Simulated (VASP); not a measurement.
Here is the system:

```
LiNaZnS2
1.0
    3.94090     0.00000     0.00000
   -1.97045     3.41292     0.00000
    0.00000     0.00000     6.72454
Na Li Zn S
1 1 1 2
Direct
  0.00000   0.00000   0.02423
  0.33333   0.66667   0.35473
  0.66667   0.33333   0.61366
  0.33333   0.66667   0.73652
  0.66667   0.33333   0.27086
```

Level of theory: r2SCAN meta-GGA, VASP's PBE PAW potentials (set 64) (plane waves; VASP 6.6.1). Run with 520 eV cut-off, 7×7×4 Γ-centred mesh, tetrahedra with Blöchl corrections, potentials Na_pv Li_sv Zn S.

The cores are frozen, which limits the accuracy of field gradients.

Question: Give the principal components of the electric field gradient (V/Å²) and the asymmetry η at each nucleus.

Answer: 
```csv
atom,Vxx,Vyy,Vzz,η
Na1,0.6,0.6,-1.3,0.00
Li2,-0.4,-0.4,0.7,0.01
Zn3,15.4,15.4,-30.7,0.00
S4,29.8,29.8,-59.5,0.00
S5,-40.8,-40.8,81.6,0.00
```

Every atom lies on a threefold axis, so η is zero by symmetry; the 0.01 at Li is numerical noise.

The structure comes from a computed database's NaLiZnS2 entry (P3m1); how it stands against other phases isn't given here. It was relaxed first.
